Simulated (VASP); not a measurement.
A convergence study with VASP on Sn (diamond): one setting is varied, all else stays as given below, so the limit is that of these other settings. Each run relaxes cell and ions from the cell shown. The basis is that of the starting cell, so low cut-offs carry a Pulay error.

```xyz
2
Lattice="0.0000 3.2445 3.2445 3.2445 0.0000 3.2445 3.2445 3.2445 0.0000" Properties=species:S:1:pos:R:3 pbc="T T T"
Sn     0.0000     0.0000     0.0000
Sn     1.6222     1.6222     1.6222
```

Level of theory: LDA (Ceperley-Alder, Perdew-Zunger), VASP's LDA PAW potentials (set 64) (plane waves; VASP). The tightest run used: 700 eV cut-off, 6×6×6 Γ-centred mesh, Gaussian smearing of 0.050 eV, potentials Sn_d.

```
setting      relaxed volume (Å³/atom)  E (eV/atom)  plane waves
-----------  ------------------------  -----------  -----------
ENCUT = 200                    30.419      -4.5132          447
ENCUT = 250                    33.878      -4.4542          624
ENCUT = 300                    33.712      -4.4541          821
ENCUT = 350                    33.752      -4.4526         1032
```

Question: These are the cheaper rows. Estimate the results at ENCUT = 700, and how far the last row shown lies from them.

Answer: 
```json
[
 {"quantity": "relaxed volume (Å³/atom)", "tightest run": "33.996", "last row shown is off by": "-0.244"},
 {"quantity": "E (eV/atom)", "tightest run": "-4.4533", "last row shown is off by": "0.0007"}
]
```

The compound is Sn in the diamond structure, grey tin, stable below 13 °C.
